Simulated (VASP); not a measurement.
# 1T-SnS2 monolayer and its bilayer, part 3 of 6

What are the lattice, gap and band positions of 1T-SnS2 monolayer, and what does a second sheet change?

VASP 6.6.1, plane waves and PAW; the level of theory is named at each step.

So far, gap on the k-mesh (eV): step 2 (relaxing the monolayer) 1.58; step 3 (a second relaxation) 1.58.

### Step 5. The slab in a field, field -0.1

Level of this step: optB86b-vdW; plane waves and PAW (Sn, S) (VASP).

A field across the slab, with the atoms held, gives the electronic response: the dipole changes linearly with the field, and the energy has a linear term from the slab's own dipole and a quadratic one from its polarisability.

Input file INCAR:

```
SYSTEM = SnS2
PREC = Normal
ENCUT = 350
EDIFF = 1E-06
NELM = 120
ISMEAR = 0
SIGMA = 0.03
LREAL = .FALSE.
ALGO = Fast
GGA = MK
AGGAC = 0
LUSE_VDW = .TRUE.
PARAM1 = 0.1234
PARAM2 = 1
LASPH = .TRUE.
NBANDS = 14
LORBIT = 11
LWAVE = .FALSE.
LCHARG = .FALSE.
KPAR = 4
IDIPOL = 3
LDIPOL = .TRUE.
DIPOL = 0.5 0.5 0.5
EFIELD = -0.1
```

Input file POSCAR:

```
SnS2
1.0
    3.6676826541      0.0000000000      0.0000000000
   -1.8338413270      3.1763063514      0.0000000000
    0.0000000000      0.0000000000     22.0000000000
Sn S
1 2
Direct
    0.0000000000      0.0000000000      0.5000000000
    0.3333333333      0.6666666667      0.4323772732
    0.6666666667      0.3333333333      0.5676227268
```

Input file KPOINTS:

```
Automatic mesh
0
Gamma
9 9 1
0 0 0
```

PAW data sets: Sn and S (PBE family, release 64).

Command:

```bash
$ mpirun -np 4 vasp_std
```

What it wrote:

```text
[... set-up lines as in an earlier step ...]
 entering main loop
       N       E                     dE             d eps       ncg     rms          rms(c)
DAV:   1     0.105822110128E+03    0.10582E+03   -0.39688E+03   336   0.583E+02
DAV:   2     0.502368185122E+01   -0.10080E+03   -0.92342E+02   592   0.125E+02
DAV:   3    -0.788126544331E+01   -0.12905E+02   -0.12711E+02   444   0.569E+01
DAV:   4    -0.823067900771E+01   -0.34941E+00   -0.34796E+00   452   0.115E+01
DAV:   5    -0.824007147301E+01   -0.93925E-02   -0.93878E-02   432   0.195E+00    0.806E+00
RMM:   6    -0.774165781240E+01    0.49841E+00   -0.64876E-01   370   0.371E+00    0.550E+00
RMM:   7    -0.771155988457E+01    0.30098E-01   -0.52727E-01   385   0.351E+00    0.137E+00
RMM:   8    -0.768784001698E+01    0.23720E-01   -0.67811E-02   403   0.156E+00    0.249E-01
RMM:   9    -0.768766220663E+01    0.17781E-03   -0.80166E-03   434   0.649E-01    0.123E-01
RMM:  10    -0.768747397862E+01    0.18823E-03   -0.15952E-03   443   0.275E-01    0.454E-02
RMM:  11    -0.768753396409E+01   -0.59985E-04   -0.49893E-04   449   0.145E-01    0.302E-02
RMM:  12    -0.768755369345E+01   -0.19729E-04   -0.78670E-05   445   0.659E-02    0.139E-02
RMM:  13    -0.768758215698E+01   -0.28464E-04   -0.32623E-05   454   0.377E-02    0.318E-03
RMM:  14    -0.768760601870E+01   -0.23862E-04   -0.76400E-06   406   0.173E-02    0.340E-03
RMM:  15    -0.768764389092E+01   -0.37872E-04   -0.72040E-06   425   0.137E-02    0.421E-03
RMM:  16    -0.768764835417E+01   -0.44633E-05   -0.14796E-06   350   0.651E-03    0.168E-03
RMM:  17    -0.768766342456E+01   -0.15070E-04   -0.37004E-06   389   0.747E-03    0.919E-04
RMM:  18    -0.768766432242E+01   -0.89786E-06   -0.46871E-07   322   0.335E-03
   1 F= -.76876643E+01 E0= -.76876643E+01  d E =-.942457E-12
```

It took 37 s on 4 MPI ranks of Intel Xeon 6975P-C (Granite Rapids), shared host; peak memory 1.6 GiB.

From OUTCAR (step 5):

```text
   NELECT =      16.0000    total number of electrons

 dipolmoment           0.000000      0.000000     -0.030931 electrons x Angstroem

 E-fermi :  -4.0217

 k-point     1 :       0.0000    0.0000    0.0000
  band No.  band energies     occupation
    ...
      4      -5.0447      2.00000
      5      -4.6192      2.00000
      6      -4.6192      2.00000
      7      -4.2430      2.00000
      8      -4.2430      2.00000
      9      -1.7963      0.00000
     10      -0.2886      0.00000
     11       1.2798      0.00000
     12       1.2798      0.00000
     13       1.5062      0.00000
    ...

Total vdW correction in eV:      3.9036897

  Total       -0.0131516     -0.0131516     -0.0212774     -0.0000000      0.0000000      0.0000000
  in kB       -0.0822152     -0.0822152     -0.1330124     -0.0000000      0.0000000      0.0000000
  external PRESSURE =      -0.0991476 kB  Pullay stress =       0.0000000 kB

 POSITION                                       TOTAL-FORCE (eV/Angst)
 -----------------------------------------------------------------------------------
      0.00000      0.00000     11.00000         0.000000      0.000000      0.036548
     -0.00000      2.11754      9.51230         0.000000     -0.000000     -0.015511
      1.83384      1.05877     12.48770        -0.000000      0.000000     -0.021037
 -----------------------------------------------------------------------------------
    total drift:                                0.000000     -0.000001     -0.000233

  FREE ENERGIE OF THE ION-ELECTRON SYSTEM (eV)
  ---------------------------------------------------
  free  energy   TOTEN  =        -7.6876643224 eV

  energy  without entropy=       -7.6876643224  energy(sigma->0) =       -7.68766432

Total vdW correction in eV:      3.9036873

 vacuum level on the upper side and lower side of the slab         3.142         1.549

[... 8 parts as in an earlier step ...]

[... 9 further parts left out ...]
```

Numbers from this step:

* electronic steps: 18
* free energy (TOTEN): -7.688 eV
* Fermi energy: -4.022 eV
* dipole moment: 0, 0, -0.03093 e·Å

VASP counts the dipole in electrons times Å, so a positive number points the physical dipole along −c. A positive EFIELD is likewise a physical field along −c.

Energy at zero smearing: -7.68766 eV.

### Step 6. The slab in a field, field 0.1

INCAR: that of step 5 with these lines changed.

```diff
@@ -23,2 +23,2 @@
 DIPOL = 0.5 0.5 0.5
-EFIELD = -0.1
+EFIELD = 0.1
```

POSCAR is that of step 5.

KPOINTS is that of step 5.

Command:

```bash
$ mpirun -np 4 vasp_std
```

What it wrote:

```text
[... set-up lines as in an earlier step ...]
 entering main loop
       N       E                     dE             d eps       ncg     rms          rms(c)
DAV:   1     0.105969712527E+03    0.10597E+03   -0.39676E+03   336   0.583E+02
DAV:   2     0.532562615901E+01   -0.10064E+03   -0.92391E+02   586   0.125E+02
DAV:   3    -0.784952020134E+01   -0.13175E+02   -0.12986E+02   420   0.575E+01
DAV:   4    -0.822965745845E+01   -0.38014E+00   -0.37780E+00   462   0.119E+01
[...]
RMM:  16    -0.768764850046E+01   -0.31014E-05   -0.14193E-06   353   0.651E-03    0.220E-03
RMM:  17    -0.768766339177E+01   -0.14891E-04   -0.36127E-06   391   0.743E-03    0.920E-04
RMM:  18    -0.768766437264E+01   -0.98087E-06   -0.51450E-07   325   0.350E-03
   1 F= -.76876644E+01 E0= -.76876644E+01  d E =-.193945E-11
```

Elapsed: 36 s, on 4 MPI ranks; peak memory 1.6 GiB; 2.3 min of CPU time.

Parts of OUTCAR (step 6):

```text
  Total       -0.0130472     -0.0130472     -0.0211775     -0.0000000      0.0000000     -0.0000000
  in kB       -0.0815628     -0.0815628     -0.1323877     -0.0000000      0.0000000     -0.0000000
  external PRESSURE =      -0.0985044 kB  Pullay stress =       0.0000000 kB

 POSITION                                       TOTAL-FORCE (eV/Angst)
 -----------------------------------------------------------------------------------
      0.00000      0.00000     11.00000         0.000000      0.000000     -0.036546
     -0.00000      2.11754      9.51230         0.000000      0.000000      0.021007
      1.83384      1.05877     12.48770        -0.000000     -0.000000      0.015539
 -----------------------------------------------------------------------------------
    total drift:                               -0.000000      0.000001      0.000230

  FREE ENERGIE OF THE ION-ELECTRON SYSTEM (eV)
  ---------------------------------------------------
  free  energy   TOTEN  =        -7.6876643726 eV

  energy  without entropy=       -7.6876643726  energy(sigma->0) =       -7.68766437

[... 2 parts as in an earlier step ...]

[... 1 further part left out ...]
[key lines of the parts left out:]
E-fermi :  -4.0241
```

This step gave:

- Fermi energy: -4.024 eV
- dipole moment: 0, 0, 0.03093 e·Å

Energy at zero smearing: -7.68766 eV.

### Step 7. With spin-orbit coupling

This step: optB86b-vdW, spin-orbit coupling; plane waves and PAW (Sn, S) (VASP 6.6.1).

For heavy elements spin-orbit coupling shifts the highest filled levels.

INCAR: that of step 6 with these lines changed.

```diff
@@ -15,4 +15,7 @@
 LASPH = .TRUE.
-NBANDS = 14
-LORBIT = 11
+LNONCOLLINEAR = .TRUE.
+MAGMOM = 0 0 0 0 0 0 0 0 0
+NBANDS = 28
+GGA_COMPAT = .FALSE.
+LSORBIT = .TRUE.
 LWAVE = .FALSE.
@@ -23,2 +26 @@
 DIPOL = 0.5 0.5 0.5
-EFIELD = 0.1
```

POSCAR is that of step 6.

KPOINTS is that of step 6.

Input file KPOINTS_OPT:

```
Line mode
14
Line-mode
Reciprocal
  0.00000000   0.00000000   0.00000000 GAMMA
  0.50000000   0.00000000   0.00000000 M

  0.50000000   0.00000000   0.00000000 M
  0.33333333   0.33333333   0.00000000 K

  0.33333333   0.33333333   0.00000000 K
  0.00000000   0.00000000   0.00000000 GAMMA
```

Command:

```bash
$ mpirun -np 4 vasp_ncl
```

What it wrote:

```text
[... set-up lines as in an earlier step ...]
 entering main loop
       N       E                     dE             d eps       ncg     rms          rms(c)
DAV:   1     0.108040510108E+03    0.10804E+03   -0.39063E+03   680   0.587E+02
DAV:   2     0.810630057001E+01   -0.99934E+02   -0.93393E+02  1052   0.136E+02
DAV:   3    -0.771213564654E+01   -0.15818E+02   -0.15616E+02   852   0.606E+01
DAV:   4    -0.823904989646E+01   -0.52691E+00   -0.52393E+00   960   0.136E+01
DAV:   5    -0.825280785221E+01   -0.13758E-01   -0.13733E-01   920   0.220E+00    0.811E+00
RMM:   6    -0.776586423954E+01    0.48694E+00   -0.64942E-01   731   0.371E+00    0.552E+00
RMM:   7    -0.773648368728E+01    0.29381E-01   -0.51697E-01   769   0.348E+00    0.146E+00
RMM:   8    -0.771404786750E+01    0.22436E-01   -0.54580E-02   808   0.146E+00    0.644E-01
RMM:   9    -0.771346172588E+01    0.58614E-03   -0.11394E-02   859   0.692E-01    0.140E-01
RMM:  10    -0.771321158505E+01    0.25014E-03   -0.18075E-03   850   0.283E-01    0.521E-02
RMM:  11    -0.771334471477E+01   -0.13313E-03   -0.72883E-04   884   0.160E-01    0.234E-02
RMM:  12    -0.771334020857E+01    0.45062E-05   -0.12146E-04   874   0.787E-02    0.270E-02
RMM:  13    -0.771334419695E+01   -0.39884E-05   -0.30407E-05   921   0.393E-02    0.611E-03
RMM:  14    -0.771334444282E+01   -0.24587E-06   -0.87194E-06   928   0.187E-02
   1 F= -.77133444E+01 E0= -.77133444E+01  d E =-.165151E-19  mag=    -0.0000     0.0000    -0.0000
 Start KPOINTS_OPT (optional k-point list driver)
k-point batch [1-12\42]
       N       E                     dE             ncg
DAV:   1    -0.352262040112E+03   -0.20806E+04      680
DAV:   2    -0.144218158311E+04   -0.10899E+04     1020
DAV:   3    -0.163955643240E+04   -0.19737E+03      864
DAV:   4    -0.164615489456E+04   -0.65985E+01      960
DAV:   5    -0.164634276901E+04   -0.18787E+00      944
DAV:   6    -0.164635057665E+04   -0.78076E-02      960
DAV:   7    -0.164635081099E+04   -0.23434E-03      964
DAV:   8    -0.164635081970E+04   -0.87162E-05      912
DAV:   9    -0.164635081991E+04   -0.20565E-06      736
[...]
k-point batch [37-42\42]
       N       E                     dE             ncg
DAV:   1     0.177071666449E+04   -0.45348E+03      360
DAV:   2     0.127805264552E+04   -0.49266E+03      504
DAV:   3     0.118330243356E+04   -0.94750E+02      452
DAV:   4     0.118040283279E+04   -0.28996E+01      472
DAV:   5     0.118031990153E+04   -0.82931E-01      480
DAV:   6     0.118031694838E+04   -0.29531E-02      484
DAV:   7     0.118031687572E+04   -0.72657E-04      464
DAV:   8     0.118031687165E+04   -0.40686E-05      412
DAV:   9     0.118031687155E+04   -0.10782E-06      336
```

It took 85 s on 4 MPI ranks; peak memory 2.7 GiB.

Parts of OUTCAR (step 7):

```text
   k-points           NKPTS =     12   k-points in BZ     NKDIM =     12   number of bands    NBANDS=     28

   NELECT =      16.0000    total number of electrons

 dipolmoment           0.000000      0.000000     -0.000000 electrons x Angstroem

 E-fermi :  -3.9762

 k-point     1 :       0.0000    0.0000    0.0000
  band No.  band energies     occupation
    ...
     12      -4.5566      1.00000
     13      -4.2734      1.00000
     14      -4.2734      1.00000
     15      -4.2235      1.00000
     16      -4.2235      1.00000
     17      -1.7984      0.00000
     18      -1.7984      0.00000
     19      -0.3300      0.00000
     20      -0.3300      0.00000
     21       1.0978      0.00000
    ...

Total vdW correction in eV:      3.9038381

  Total       -0.0235171     -0.0235171     -0.0174939     -0.0000000      0.0000000      0.0000000
  in kB       -0.1470137     -0.1470137     -0.1093606     -0.0000000      0.0000000      0.0000000
  external PRESSURE =      -0.1344627 kB  Pullay stress =       0.0000000 kB

 POSITION                                       TOTAL-FORCE (eV/Angst)
 -----------------------------------------------------------------------------------
      0.00000      0.00000     11.00000         0.000000      0.000000      0.000000
     -0.00000      2.11754      9.51230         0.000000     -0.000000      0.003405
      1.83384      1.05877     12.48770        -0.000000      0.000000     -0.003405
 -----------------------------------------------------------------------------------
    total drift:                                0.000000     -0.000000     -0.000000

  FREE ENERGIE OF THE ION-ELECTRON SYSTEM (eV)
  ---------------------------------------------------
  free  energy   TOTEN  =        -7.7133444428 eV

  energy  without entropy=       -7.7133444428  energy(sigma->0) =       -7.71334444

Total vdW correction in eV:      3.9038710

 vacuum level on the upper side and lower side of the slab         2.650         2.650

 Spin-Orbit-Coupling matrix elements
 Ion:    1  E_soc:     -0.0506464
 Ion:    2  E_soc:     -0.0022486
 Ion:    3  E_soc:     -0.0022486

[... 7 parts as in an earlier step ...]

[... 8 further parts left out ...]
```

Numbers from this step:

```yaml
electronic_steps: 14
free_energy_toten: -7.713 eV
fermi_energy: -3.976 eV
least_gap_on_mesh_and_path: 1.523 eV
least_direct_gap_on_mesh_and_path: 1.786 eV
dipole_moment: 0, 0, 0 e·Å
```

On-site spin-orbit energy by atom:

```csv
atom,on-site spin-orbit energy (eV)
Sn1,-0.0506
S2,-0.0022
S3,-0.0022
```

The electronic bands at the labelled points (eV, zero at the valence-band top; v1 is the highest filled band, c1 the lowest empty one):

```csv
point,v4,v3,v2,v1,c1,c2,c3,c4
Γ,-0.11,-0.11,-0.06,-0.06,2.36,2.36,3.83,3.83
0.54 of the way,-0.61,-0.61,-0.09,-0.09,2.43,2.43,4.88,4.88
M,-0.53,-0.53,-0.26,-0.26,1.52,1.52,4.75,4.75
0.54 of the way,-0.76,-0.76,-0.49,-0.49,2.33,2.33,5.79,5.79
K,-0.67,-0.67,-0.66,-0.66,2.59,2.59,5.96,5.96
0.46 of the way,-0.90,-0.90,-0.33,-0.33,2.80,2.80,5.49,5.49
Γ,-0.11,-0.11,-0.06,-0.06,2.36,2.36,3.83,3.83
```

On this path the gap is indirect, 1.52 eV, with the valence top between Γ and M and the conduction bottom at M. The least direct gap is 1.79 eV.

### Step 8. A rigid stacking

This step: optB86b-vdW; plane waves and PAW (Sn, S) (VASP 6.6.1).

System of this step: bilayer of 1T-SnS2 monolayer. The cell holds 6 atoms: 2 Sn and 4 S. Cell: a = 3.668 Å, b = 3.668 Å, c = 26.051 Å, α = 90.0°, β = 90.0°, γ = 120.0°. upper sheet same orientation, shifted by (0.00, 0.00). Vacuum lies along c.

Two rigid sheets are set at a typed distance in several high-symmetry stackings, to find where to start. The upper sheet is shifted or turned in the plane and never flipped over.

Input file INCAR:

```
SYSTEM = SnS2
PREC = Normal
ENCUT = 350
EDIFF = 1E-05
NELM = 120
ISMEAR = 0
SIGMA = 0.03
LREAL = .FALSE.
ALGO = Fast
GGA = MK
AGGAC = 0
LUSE_VDW = .TRUE.
PARAM1 = 0.1234
PARAM2 = 1
LASPH = .TRUE.
NBANDS = 22
LORBIT = 11
LWAVE = .FALSE.
LCHARG = .FALSE.
KPAR = 4
IDIPOL = 3
LDIPOL = .TRUE.
DIPOL = 0.5 0.5 0.5
```

Input file POSCAR:

```
SnS2
1.0
    3.6676826541      0.0000000000      0.0000000000
   -1.8338413270      3.1763063514      0.0000000000
    0.0000000000      0.0000000000     26.0507999584
Sn S
2 4
Direct
    0.0000000000      0.0000000000      0.3833932200
    0.0000000000      0.0000000000      0.6166067800
    0.3333333300      0.6666666700      0.3262855700
    0.6666666700      0.3333333300      0.4405008700
    0.3333333300      0.6666666700      0.5594991300
    0.6666666700      0.3333333300      0.6737144300
```

KPOINTS is that of step 7.

Command:

```bash
$ mpirun -np 4 vasp_std
```

What it wrote:

```text
[banner, memory and clock lines left out]
running    4 mpi-ranks, on    1 nodes
 distrk:  each k-point on    1 cores,    4 groups
 distr:  one band on    1 cores,    1 groups

 POSCAR found type information on POSCAR SnS
 POSCAR found :  2 types and       6 ions
 [... a notice as in an earlier step ...]

 [... a notice as in an earlier step ...]

 LDA part: xc-table for (Slater+PW92), standard interpolation
 POSCAR, INCAR and KPOINTS ok, starting setup
 FFT: planning ... GRIDC
 FFT: planning ... GRID_SOFT
 FFT: planning ... GRID
 WAVECAR not read
 entering main loop
       N       E                     dE             d eps       ncg     rms          rms(c)
DAV:   1     0.210252336938E+03    0.21025E+03   -0.90291E+03   528   0.806E+02
DAV:   2     0.105983131110E+02   -0.19965E+03   -0.19152E+03   774   0.175E+02
DAV:   3    -0.158203235767E+02   -0.26419E+02   -0.25972E+02   664   0.724E+01
DAV:   4    -0.166461936039E+02   -0.82587E+00   -0.82242E+00   680   0.153E+01
DAV:   5    -0.166765957613E+02   -0.30402E-01   -0.30390E-01   732   0.284E+00    0.115E+01
RMM:   6    -0.156962568383E+02    0.98034E+00   -0.16330E+00   535   0.493E+00    0.773E+00
RMM:   7    -0.156795870444E+02    0.16670E-01   -0.17028E+00   574   0.502E+00    0.190E+00
RMM:   8    -0.156010730173E+02    0.78514E-01   -0.31780E-01   573   0.263E+00    0.303E-01
RMM:   9    -0.156025257813E+02   -0.14528E-02   -0.24446E-02   654   0.969E-01    0.153E-01
RMM:  10    -0.156028743702E+02   -0.34859E-03   -0.57988E-03   724   0.395E-01    0.574E-02
RMM:  11    -0.156030617445E+02   -0.18737E-03   -0.98712E-04   674   0.167E-01    0.241E-02
RMM:  12    -0.156030757002E+02   -0.13956E-04   -0.23751E-04   702   0.791E-02    0.155E-02
RMM:  13    -0.156030900733E+02   -0.14373E-04   -0.41624E-05   501   0.326E-02    0.471E-03
RMM:  14    -0.156031032315E+02   -0.13158E-04   -0.92128E-06   426   0.159E-02    0.332E-03
RMM:  15    -0.156031073543E+02   -0.41228E-05   -0.28272E-06   389   0.943E-03
   1 F= -.15603107E+02 E0= -.15603107E+02  d E =-.293590E-15
```

Wall time 36 s (4 MPI ranks); peak memory 1.7 GiB.

From OUTCAR (step 8):

```text
   k-points           NKPTS =     12   k-points in BZ     NKDIM =     12   number of bands    NBANDS=     22

   ENCUT  =  350.0 eV  25.72 Ry    5.07 a.u.   5.59  5.59 39.74*2*pi/ulx,y,z

   NELECT =      32.0000    total number of electrons

 E-fermi :  -2.1004

 k-point     1 :       0.0000    0.0000    0.0000
  band No.  band energies     occupation
    ...
     12      -2.7373      2.00000
     13      -2.4021      2.00000
     14      -2.4021      2.00000
     15      -2.3528      2.00000
     16      -2.3528      2.00000
     17      -0.1119      0.00000
     18       0.4504      0.00000
     19       1.5646      0.00000
     20       1.5818      0.00000
     21       3.0982      0.00000
    ...

Total vdW correction in eV:      7.4415830

  Total        0.1181756      0.1181756     -0.1655292      0.0000000      0.0000000      0.0000000
  in kB        0.6238832      0.6238832     -0.8738764      0.0000000      0.0000000      0.0000000
  external PRESSURE =       0.1246300 kB  Pullay stress =       0.0000000 kB

 POSITION                                       TOTAL-FORCE (eV/Angst)
 -----------------------------------------------------------------------------------
      0.00000      0.00000      9.98770        -0.000000     -0.000000     -0.001609
      0.00000      0.00000     16.06310        -0.000000      0.000000      0.001609
     -0.00000      2.11754      8.50000        -0.000000      0.000000     -0.000748
      1.83384      1.05877     11.47540         0.000000     -0.000000      0.049340
     -0.00000      2.11754     14.57540        -0.000000      0.000000     -0.049340
      1.83384      1.05877     17.55080         0.000000      0.000000      0.000748
 -----------------------------------------------------------------------------------
    total drift:                               -0.000000      0.000000      0.000000

  FREE ENERGIE OF THE ION-ELECTRON SYSTEM (eV)
  ---------------------------------------------------
  free  energy   TOTEN  =       -15.6031073543 eV

  energy  without entropy=      -15.6031073543  energy(sigma->0) =      -15.60310735

Total vdW correction in eV:      7.4416276

 vacuum level on the upper side and lower side of the slab         4.173         4.173

[... 2 parts as in an earlier step ...]

[... 14 further parts left out ...]
```

Numbers from this step:

| Quantity | Value |
| --- | --- |
| electronic steps | 15 |
| electrons | 32 |
| free energy (TOTEN) | -15.60 eV |
| Fermi energy | -2.100 eV |
| gap on the k-mesh | 1.516 eV |
| least direct gap on the k-mesh | 1.734 eV |

Energy at zero smearing: -15.60311 eV.

(Part 3 of 6 ends here.)

[Lines on the potential files, build, host, timing and source positions are cut from VASP's logs without a mark.]

[Logs are printed without paths, hosts, clocks, repeated set-up lines and the standing remarks that a program may print on its own settings, such as how far it seeks lower states.]

[Hosts, paths, dates, database ids (printed as entryN), source tags and the programs' standing remarks are cut or masked in the printed files.]

[Runs that stopped without an error message from VASP are left out.]

[In band tables of VASP the shares of atoms and orbitals are scaled to a sum of 1 inside the atoms' spheres.]
